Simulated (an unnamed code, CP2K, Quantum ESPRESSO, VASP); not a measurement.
One structure in several programs: CoGe (P1, 8 atoms in the cell)

Self-consistent single point, at a second geometry (atoms moved at random). First geometry:

```
CELL_PARAMETERS angstrom
      4.57947     0.00000     0.00000
      0.00000     4.57947     0.00000
      0.00000     0.00000     4.57947
ATOMIC_POSITIONS crystal
  Co 0.13683 0.13683 0.13683
  Co 0.36317 0.86317 0.63683
  Co 0.63683 0.36317 0.86317
  Co 0.86317 0.63683 0.36317
  Ge 0.83981 0.83981 0.83981
  Ge 0.66019 0.16019 0.33981
  Ge 0.33981 0.66019 0.16019
  Ge 0.16019 0.33981 0.66019
```

Second geometry:
```
CoGe
1.0
    4.57947     0.00000     0.00000
    0.00000     4.57947     0.00000
    0.00000     0.00000     4.57947
Co Ge
4 4
Direct
  0.12375   0.15120   0.13796
  0.35605   0.85730   0.64148
  0.65109   0.37436   0.87632
  0.86772   0.62674   0.35914
  0.83215   0.82890   0.83997
  0.66107   0.16775   0.32888
  0.34950   0.65980   0.14744
  0.15867   0.33396   0.66881
```

Shared settings, as the unnamed code writes them: kpoints.mp_grid.grid = 5 5 5; scf.occupations.method = gaussian; scf.occupations.width = 0.1 eV. Potentials and cutoffs stand in the table.

```tsv
code	model	ΔF from the first geometry (meV/atom)	pressure (GPa)	largest force (eV/Å)	cutoff
VASP	PBEsol, VASP's PBE PAW potentials (set 64)	37.9	-0.46	1.635	300 eV
Quantum ESPRESSO	PBEsol, PSlibrary PAW (PBE) pseudopotentials	41.2	2.85	1.805	50 Ry
CP2K	PBEsol, GPW, DZVP-MOLOPT-SR-GTH basis, GTH-PBE potentials (GTH_POTENTIALS)	38.6	4.88	1.722	grid 600 Ry
unnamed code	PBEsol, default PAW files made with PBE	37.6	0.62	1.619	420 eV
```

Size of the force on each atom (eV/Å): Sizes of forces hide their directions.

```
code                Co1    Co2    Co3    Co4    Ge5    Ge6    Ge7    Ge8
----------------  -----  -----  -----  -----  -----  -----  -----  -----
VASP              1.245  0.600  1.635  0.762  1.267  1.558  1.511  0.585
Quantum ESPRESSO  1.328  0.603  1.805  0.842  1.395  1.749  1.585  0.647
CP2K              1.278  0.591  1.722  0.795  1.267  1.561  1.625  0.590
unnamed           1.243  0.600  1.619  0.758  1.252  1.540  1.489  0.580
```

On the unnamed code's run: spin polarisation is off.

The spread over the programs that give each value: ΔF from the first geometry within 3.6 meV/atom; pressure within 5.34 GPa; largest force within 0.186 eV/Å.

CP2K uses small atom-centred bases, whose incompleteness enters pressures, forces and empty levels differently from a plane-wave cutoff. The unnamed code's pressure is given at a fixed set of plane waves, as the other plane-wave codes print theirs; with its correction for the finite basis it is 0.72 GPa. In the force vectors, Quantum ESPRESSO (by 0.192) and CP2K (by 0.117) lie more than 0.08 eV/Å from the median of the plane-wave programs.

VASP's run is marked for a possible Pulay error in its stress at this cutoff; no cutoff test was made.

The starting cell comes from a database of computed structures (which also holds hypothetical and non-ambient phases and stackings), without a prior relaxation at this level. For this run, on top of that: atoms moved at random.

Keys are those of the unnamed code.
